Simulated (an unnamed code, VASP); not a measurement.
## LaMg (linear La-Mg chain): VASP beside the unnamed code

Wanted: the spread between two codes on one cell, functional and k mesh. The structure shown is the end of the unnamed-code relaxation below.

Calculated with the unnamed code; plane waves, with VASP 6.6.1 beside it; single point at PBE.

### 1. Starting point

The cell holds 2 atoms: 1 La and 1 Mg. Cell: a = 7.500 Å, b = 7.500 Å, c = 6.751 Å, α = 90.0°, β = 90.0°, γ = 90.0°. Vacuum lies along a and b. The structure's axis is c.

Structure file:

```cif
data_structure
_symmetry_space_group_name_H-M 'P 1'
_symmetry_Int_Tables_number 1
_cell_length_a 7.5000
_cell_length_b 7.5000
_cell_length_c 6.7512
_cell_angle_alpha 90.000
_cell_angle_beta 90.000
_cell_angle_gamma 90.000
_cell_volume 379.76
loop_
_atom_site_label
_atom_site_type_symbol
_atom_site_fract_x
_atom_site_fract_y
_atom_site_fract_z
_atom_site_occupancy
La1 La 0.50000 0.50000 0.00000 1
Mg2 Mg 0.50000 0.50000 0.50000 1
```

### 2. The unnamed code: relaxation, PBE

The unnamed code runs on its default PAW (the set named soft_2) files.

This run makes the geometry at which the two programs are then compared.

input.yaml reads:

```yaml
crystal:
  lattice:
    - [7.5, 0.0, 0.0]
    - [0.0, 7.5, 0.0]
    - [0.0, 0.0, 6.7512]
  atoms:
    - { symbol: La, position: [0.5, 0.5, 0.0], spin: 1.0 }
    - { symbol: Mg, position: [0.5, 0.5, 0.5], spin: 0.5 }
magnetization:
  spin_polarized: true
kpoints:
  mp_grid: { grid: [1, 1, 12] }
scf:
  occupations: { method: fermi_dirac, width: 0.05 }
hamiltonian:
  xc: pbe
relax:
  cell: { fix: [a, b, alpha, beta, gamma] }
  max_steps: 60
```

Command:

```
$ dft run input.yaml --threads 4 --pin off --max-ram 8192MiB --backend cpu --events-out ev --progress --plain --runs-dir out
```

Numbers of over 12 decimals in the logs are rounded to 6 here.

Output:

```text
Engine: dft, aarch64-unknown-linux-gnu
Pseudopotentials: kind: paw
Pseudopotential: La, paw, valence charge 11, recommended cutoff 420 eV (normal), La.paw
Pseudopotential: Mg, paw, valence charge 10, recommended cutoff 420 eV (normal), Mg.paw
Functional definition: PBE
  parameter kappa = 0.804
  parameter beta = 0.066725
  exchange = pbe_x(kappa = kappa, mu = beta*pi^2/3)
  correlation = pbe_c(beta = beta)
Crystal: 2 atoms, lattice volume = 379.755 Å³
Basis set: ecut = 420 eV, 7391 PW (Γ), exchange–correlation on 108×108×96 points (8 copies of the dense FFT grid, shifted against one another)
Bands: 16, of which v1, the nominal top of the filled ones, is band 11 counted from 1 (10 counted from 0)
Symmetry: 16 space group operations
Space group: P4/mmm (ITA 123), of the structure as read, at distance tolerance 7.2e-5 Å
Magnetic group: BNS 123.339 (UNI 999), of the structure as read, at distance tolerance 7.2e-5 Å
k-points: 7 of 12
Non-local potential: La, projectors of the file, l = 0: 3, l = 1: 2, l = 2: 2, l = 3: 3
Non-local potential: Mg, projectors of the file, l = 0: 3, l = 1: 2, l = 2: 1
PAW form: soft (Blöchl's): semilocal exchange-correlation on the pseudo side does not see the compensation charge
PAW one-centre angular grid: La, 590 points (default); XC on 64 Gauss nodes
PAW one-centre angular grid: Mg, 110 points (default); XC on 64 Gauss nodes
Initial density: superposition of atomic densities (neutral atoms: chi_scale 0, normalization atom)
Starting moments: Σ|m| = 1.5 μB on 2 of 2 sites
Initial wavefunctions: pseudopotential atomic-orbital guess
Functional: x = pbe(κ = 0.804, μ = 0.219515), c = pbe(β = 0.066725)
SCF iter   1: F=—  HF=-8169.851379 eV  |F-HF|=—  |Δ(HF+E_count)|=         —  Δρ=4.10e-2 (↑4.10e-2 ↓1.27e-2)  dr2=1.03e1  dr2_m=1.70e0  M=2.055 μB ∫|m|=2.055 μB  β_m=0.30  ethr=3.10e-3  ⟨swp⟩=6.4  Hψ=4319  notcnv=0
Mixer restart at iter 1: flushing history
automatic band count: the SCF goes on with 20 bands, as 16 were too few: the levels above may hold too much charge
automatic band count: the SCF goes on with 28 bands, as 20 were too few: the levels above may hold too much charge
preconditioner: auto → LDOS  [metal: Δε(μ)=0.013 eV  Ē_g=2.636 eV  σ=0.050 eV  W_gap=0.07  n_scr=30 (ndim 8)  ℏωp=4.3 eV  f_vac=0.464  D(μ)=23.93/eV (n_scr^D=254)]
spin=Collinear: LDOS preconditioning applied to the charge; magnetization (m = ρ↑ − ρ↓) channel mixes plain (no charge-response kernel on spin).
SCF iter   2: F=—  HF=-8169.587906 eV  |F-HF|=—  |Δ(HF+E_count)|=   2.63e-1  Δρ=1.82e-2 (↑1.82e-2 ↓9.95e-3)  dr2=3.21e0  dr2_m=3.64e-1  M=2.123 μB ∫|m|=2.123 μB  β_m=0.41  ethr=3.10e-3  ⟨swp⟩=2.0  Hψ=605  notcnv=0  defer=19
SCF iter   3: F=—  HF=-8169.510198 eV  |F-HF|=—  |Δ(HF+E_count)|=   7.77e-2  Δρ=8.62e-3 (↑8.62e-3 ↓7.39e-3)  dr2=3.68e-1  dr2_m=1.86e-1  M=2.109 μB ∫|m|=2.109 μB  β_m=0.50  ethr=3.10e-3  ⟨swp⟩=2.0  Hψ=495  notcnv=0  defer=21
SCF iter   4: F=—  HF=-8169.529871 eV  |F-HF|=—  |Δ(HF+E_count)|=   1.97e-2  Δρ=6.81e-3 (↑6.81e-3 ↓4.39e-3)  dr2=1.26e-1  dr2_m=9.64e-2  M=2.146 μB ∫|m|=2.146 μB  β_m=0.75  ethr=1.75e-3  ⟨swp⟩=2.0  Hψ=517  notcnv=0  defer=19
SCF iter   5: F=—  HF=-8169.594758 eV  |F-HF|=—  |Δ(HF+E_count)|=         —  Δρ=4.65e-3 (↑4.65e-3 ↓1.18e-3)  dr2=6.85e-2  dr2_m=1.99e-2  M=2.240 μB ∫|m|=2.240 μB  β_m=0.75  ethr=5.98e-4  ⟨swp⟩=2.9  Hψ=769  notcnv=0  defer=20
Mixer restart at iter 5: flushing history
SCF iter   6: F=—  HF=-8169.609096 eV  |F-HF|=—  |Δ(HF+E_count)|=   1.43e-2  Δρ=2.32e-3 (↑2.32e-3 ↓7.02e-4)  dr2=2.53e-2  dr2_m=4.34e-3  M=2.215 μB ∫|m|=2.215 μB  β_m=0.64  ethr=3.26e-4  ⟨swp⟩=2.1  Hψ=584  notcnv=0  defer=19
SCF iter   7: F=—  HF=-8169.606772 eV  |F-HF|=—  |Δ(HF+E_count)|=   2.32e-3  Δρ=5.26e-4 (↑5.26e-4 ↓5.13e-4)  dr2=6.22e-3  dr2_m=3.48e-5  M=2.227 μB ∫|m|=2.227 μB  β_m=0.82  ethr=1.21e-4  ⟨swp⟩=2.1  Hψ=535  notcnv=0  defer=19
SCF iter   8: F=—  HF=-8169.611700 eV  |F-HF|=—  |Δ(HF+E_count)|=   4.93e-3  Δρ=1.43e-3 (↑1.43e-3 ↓2.53e-4)  dr2=1.16e-2  dr2_m=1.35e-3  M=2.227 μB ∫|m|=2.227 μB  β_m=0.84  ethr=2.96e-5  ⟨swp⟩=2.2  Hψ=679  notcnv=0  defer=18  recentre
[...]
SCF iter  16: F=—  HF=-8169.611610 eV  |F-HF|=—  |Δ(HF+E_count)|=  1.36e-10  Δρ=2.78e-7 (↑2.78e-7 ↓1.11e-7)  dr2=5.53e-10  dr2_m=6.56e-11  M=2.203 μB ∫|m|=2.203 μB  β_m=0.83  ethr=1.51e-10  ⟨swp⟩=1.1  Hψ=394  notcnv=0  defer=19
SCF iter  17: F=-8169.611610 eV  HF=-8169.611610 eV  |F-HF|=1.05e-10  |Δ(HF+E_count)|=  4.50e-10  Δρ=1.68e-7 (↑1.68e-7 ↓5.71e-8)  dr2=1.44e-10  dr2_m=2.63e-11  M=2.203 μB ∫|m|=2.203 μB  ethr=2.63e-12  ⟨swp⟩=1.2  Hψ=1142  notcnv=0
SCF 1 converged in 17 iterations: F = -8169.611610 eV  dr2 = 1.44e-10
  greatest PAW one-centre occupation: 1.000 electrons in one spin orbital (limit 2), on the Mg atom at site 1 (counted from 0), in its partial waves of l = 0
relax step   1: F+E_penalty+E_count = -8169.61160990 eV  Δ(F+E_penalty+E_count) = +0.000e0 eV  max|allowed force component| = 6.311e-30 eV/Å  Δτ_max = 0.0000 Å  P = -0.272 GPa  Ω = 379.755 Å³  fix = [a, b, alpha, beta, gamma]  reactions: a -0.424, b -0.424 GPa  (17 SCF iters, dr2 threshold 1.00e-7 eV, accepted)
Bands: 28, of which v1, the nominal top of the filled ones, is band 11 counted from 1 (10 counted from 0)
Initial density: handed on by an earlier stage of this run
Starting moments: Σ|m| = 1.5 μB on 2 of 2 sites; this step starts from the density that it was given
Initial wavefunctions: pseudopotential atomic-orbital guess (no wavefunctions were taken with the density)
iter 1 solved again at ethr=1.56e-6 eV; its pass at ethr=3.10e-3 eV (dr2=3.27e-4 eV) is discarded
SCF iter   1: F=—  HF=-8169.611689 eV  |F-HF|=—  |Δ(HF+E_count)|=         —  Δρ=3.60e-7 (↑3.60e-7 ↓2.70e-7)  dr2=3.13e-10  dr2_m=2.37e-10  M=2.203 μB ∫|m|=2.203 μB  β_m=0.65  ethr=1.56e-6  ⟨swp⟩=2.9  Hψ=2755  notcnv=0
eigensolver tolerance schedule: the retry pair's looser diagonalisation over-reported the residual by 1046559.06 of it (diagonalisation noise at an unbounded share of the residual, at the tolerance the schedule requests for it); recorded, not acted on — ethr = c·dr2/N_el stays at c = 1.0e-1
preconditioner: auto → LDOS  [metal: Δε(μ)=0.106 eV  Ē_g=2.488 eV  σ=0.050 eV  W_gap=0.42  n_scr=18 (ndim 8)  ℏωp=4.3 eV  f_vac=0.452  D(μ)=7.62/eV (n_scr^D=40)]
spin=Collinear: LDOS preconditioning applied to the charge; magnetization (m = ρ↑ − ρ↓) channel mixes plain (no charge-response kernel on spin).
SCF iter   2: F=—  HF=-8169.611610 eV  |F-HF|=—  |Δ(HF+E_count)|=   7.89e-5  Δρ=2.14e-7 (↑2.14e-7 ↓1.84e-7)  dr2=3.77e-10  dr2_m=4.03e-11  M=2.203 μB ∫|m|=2.203 μB  β_m=0.41  ethr=1.49e-12  ⟨swp⟩=5.2  Hψ=1085  notcnv=0
SCF iter   3: F=—  HF=-8169.611610 eV  |F-HF|=—  |Δ(HF+E_count)|=  4.00e-11  Δρ=1.39e-7 (↑1.39e-7 ↓1.25e-7)  dr2=1.02e-10  dr2_m=3.78e-11  M=2.203 μB ∫|m|=2.203 μB  β_m=0.52  ethr=1.49e-12  ⟨swp⟩=1.0  Hψ=392  notcnv=0
SCF iter   4: F=—  HF=-8169.611610 eV  |F-HF|=—  |Δ(HF+E_count)|=  7.37e-11  Δρ=1.39e-7 (↑1.39e-7 ↓8.16e-8)  dr2=9.97e-11  dr2_m=2.87e-11  M=2.203 μB ∫|m|=2.203 μB  β_m=0.76  ethr=1.00e-12  ⟨swp⟩=1.0  Hψ=392  notcnv=0
SCF iter   5: F=—  HF=-8169.611610 eV  |F-HF|=—  |Δ(HF+E_count)|=  8.28e-11  Δρ=9.41e-8 (↑9.41e-8 ↓6.31e-8)  dr2=6.51e-11  dr2_m=3.98e-12  M=2.203 μB ∫|m|=2.203 μB  β_m=0.77  ethr=1.00e-12  ⟨swp⟩=2.4  Hψ=473  notcnv=0
SCF iter   6: F=—  HF=-8169.611610 eV  |F-HF|=—  |Δ(HF+E_count)|=  3.55e-11  Δρ=1.31e-7 (↑1.31e-7 ↓2.18e-8)  dr2=7.13e-11  dr2_m=1.55e-11  M=2.203 μB ∫|m|=2.203 μB  β_m=0.89  ethr=1.00e-12  ⟨swp⟩=1.4  Hψ=405  notcnv=0
SCF iter   7: F=-8169.611610 eV  HF=-8169.611610 eV  |F-HF|=1.09e-11  |Δ(HF+E_count)|=    0.00e0  Δρ=4.11e-8 (↑4.11e-8 ↓3.88e-8)  dr2=3.07e-12  dr2_m=3.70e-12  M=2.203 μB ∫|m|=2.203 μB  ethr=1.00e-12  ⟨swp⟩=4.9  Hψ=1336  notcnv=0
SCF 2 converged in 7 iterations: F = -8169.611610 eV  dr2 = 3.07e-12
relax step   2: F+E_penalty+E_count = -8169.61160990 eV  Δ(F+E_penalty+E_count) = -2.174e-10 eV  max|allowed force component| = 7.889e-30 eV/Å  Δτ_max = 0.0000 Å  P = -0.272 GPa  Ω = 379.755 Å³  fix = [a, b, alpha, beta, gamma]  reactions: a -0.424, b -0.424 GPa  stress off target by 3.20e-2 GPa on what of the cell is left free  SCF on the basis re-selected at this cell (its energy is not comparable with the rows above)  (7 SCF iters)
basis re-selected at this cell: Δ(F+E_penalty+E_count) = -2.174e-10 eV, ΔP = -0.000 GPa vs the last step (what re-selecting the basis moved, of the pressure what is left beyond the Pulay correction that the steps carried, after the strain that the cell walked since its last selection, with what the two solves' SCF thresholds leave and, on support functions, any second-order correction that the steps lacked; it is no  [...]
SCF converged after 7 iterations
Magnetization: 2.2035 μB (11.6017 up, 9.3983 down)
Absolute magnetization: 2.2036 μB (∫|ρ↑−ρ↓|, with the PAW one-centre terms)
Spin contamination: 0.0036 ħ² per cell (⟨S²⟩ above its minimum at these occupations)
Per-site moments (μB) at R_I (Å): [(0.790165, 1.392435), (0.128314, 1.392435)]
Free energy (F): -8169.611610 eV
Harris-Foulkes:  -8169.611610 eV  (|F-HF|=1.09e-11)
Internal energy: -8169.540118 eV  (E = F + TS)
E sigma→0 (E₀):  -8169.575864 eV
Entropy (-TS):   -0.071492 eV (-35.746 meV/atom)
Fermi energy:    -0.905291 eV
--- Per-component energies (eV) ---
  E_band       = -613.931413
  E_kinetic    = 260.202690
  E_local      = -3521.463250  (includes V_loc(G=0)·N_el)
  E_nonlocal   = 194.433404
  E_hartree    = 1361.294718
  E_xc         = -160.899195
  E_vxc        = -175.040334  (∫ρ·V_xc dr)
  E_paw        = -5710.810638  (= ΣΔE_a)
  E_vpaw       = -94.653360  (= ΣTr[D̂ρ^β])
  E_aug_tail   = -0.000003  (compensation charges beyond the density's cutoff)
  E_ewald      = -592.297845
  E_smearing   = -0.071492  (= −TS)
  E_closure    = -0.000000  (closes the sum)
  Σ components = -8169.611610   (vs F -8169.611610, Δ=0.00e0)
--- Forces (eV/Å), atoms counted from 1 ---
  atom   1  La    -0.00000000    -0.00000000     0.00000000
  atom   2  Mg     0.00000000    -0.00000000     0.00000000
  max |Σ_I F_I| component: 1.58e-29 eV/Å
--- Stress (GPa, compression-positive) ---
       -0.423804       0.000000       0.000000
        0.000000      -0.423804       0.000000
        0.000000       0.000000       0.031995
  P = ⅓ Tr σ = -0.2719 GPa (-2.719 kbar)
--- Relaxed structure (1 steps of the walk, 1 accepted, 1 SCFs on fresh bases) ---
  F+E_penalty+E_count = -8169.61160990 eV   max|allowed force component| = 7.889e-30 eV/Å   (the final SCF, on the basis selected at the relaxed cell)
  cell:  # Å, volume = 379.7550 Å³
    - [7.5, 0.0, 0.0]
    - [0.0, 7.5, 0.0]
    - [0.0, 0.0, 6.7512]
  atoms:
    - { symbol: La, position: [0.5, 0.5, 0.0] }
    - { symbol: Mg, position: [0.5, 0.5, 0.500000] }
```

It took 6.9 s on 4 threads of Arm Neoverse V1, shared host; peak memory 0.7 GiB.

In the SCF lines HF is the Harris–Foulkes energy and dr2 the Hartree energy of the density residual, in eV; the loop may stop once dr2 is under the threshold and the program's other checks hold. Hψ counts applications of the Hamiltonian.

(Part 1 of 2 ends here.)

[Lines on the potential files, build, host, timing and source positions are cut from VASP's logs without a mark.]

[Logs are printed without paths, hosts, clocks, repeated set-up lines and the standing remarks that a program may print on its own settings, such as how far it seeks lower states.]

[Hosts, paths, dates, database ids (printed as entryN), source tags and the programs' standing remarks are cut or masked in the printed files.]
